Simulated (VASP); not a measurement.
Input:

```xyz
3
Lattice="0.0000 3.0015 3.0015 3.0015 0.0000 3.0015 3.0015 3.0015 0.0000" Properties=species:S:1:pos:R:3 pbc="T T T"
Li     1.5007     1.5007     1.5007
Li     4.5022     4.5022     4.4772
Se     3.0015     0.0000     3.0015
```

All values below come from PBE GGA, VASP's PBE PAW potentials (set 64) (plane waves; VASP 6.6.1). Numerical set-up: 600 eV cut-off, 8×8×8 Γ-centred mesh, Gaussian smearing of 0.050 eV, potentials Li_sv Se.

Question: Which forces act on the atoms, in eV/Å?

Answer: 
| atom | Fx | Fy | Fz |
|---|---|---|---|
| Li1 | 0.000 | 0.000 | -0.016 |
| Li2 | 0.000 | 0.000 | 0.057 |
| Se3 | 0.000 | 0.000 | -0.040 |

Question: Give the stress tensor in GPa (positive for a compressed cell).

Answer: 
```
 0.00  -0.08   0.00
-0.08   0.00   0.00
 0.00   0.00   0.00
```
The pressure is its mean diagonal, 0.00 GPa.

The compound is Li2Se in the antifluorite structure. This cell was strained or had an atom moved on purpose.
